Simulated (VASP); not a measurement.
NaB3, 4 atoms in the cell. Symmetry: Pm-3m, No. 221, cubic system. The conventional cell has a = 3.297 Å, b = 3.297 Å, c = 3.297 Å, α = 90.00°, β = 90.00°, γ = 90.00°. Around Na (site symmetry m-3m) lie 12 B at 2.33 Å. B (site symmetry 4/mmm) has 4 Na at 2.33 Å and 8 B at 2.33 Å as nearest neighbours. The cell was built by a generator and needn't be a form met in nature. The cell isn't the ideal one: species swapped into the TaIr3 type (Pm-3m, No. 221).

```yaml
Program: VASP 6.6.1
Task: relaxation of cell and atoms
Functional: PBE
Potentials_or_basis: VASP PAW PBE potentials, release 64 (Na_pv, B)
Cutoff: 600 eV
k_mesh: 14 × 14 × 14
Occupations: gaussian, width 0.1 eV
Spin: no spin polarisation
Dipole_correction: no
Further_INCAR_settings: ALGO = Fast; EDIFF = 1e-07; IBRION = 2; EDIFFG = -0.01; NSW = 100; ISIF = 3
```

Potentials or basis: VASP PAW PBE potentials, release 64 (Na_pv, B).

The run is started by

```console
$ cat potpaw_PBE.64/Na_pv/POTCAR potpaw_PBE.64/B/POTCAR > POTCAR
$ mpirun -np 1 vasp_std > vasp.out
```

Hardware: 1 thread of AMD EPYC 9R45 96-Core Processor (Zen 5), with other jobs on the host.

Problem. How long does it take, and how much memory?

Solution. It took 31 s on 1 thread of AMD EPYC 9R45 96-Core Processor (Zen 5) (shared host), peak memory 0.16 GiB. Counts: scf iterations 15, k points 120, ion steps 1.
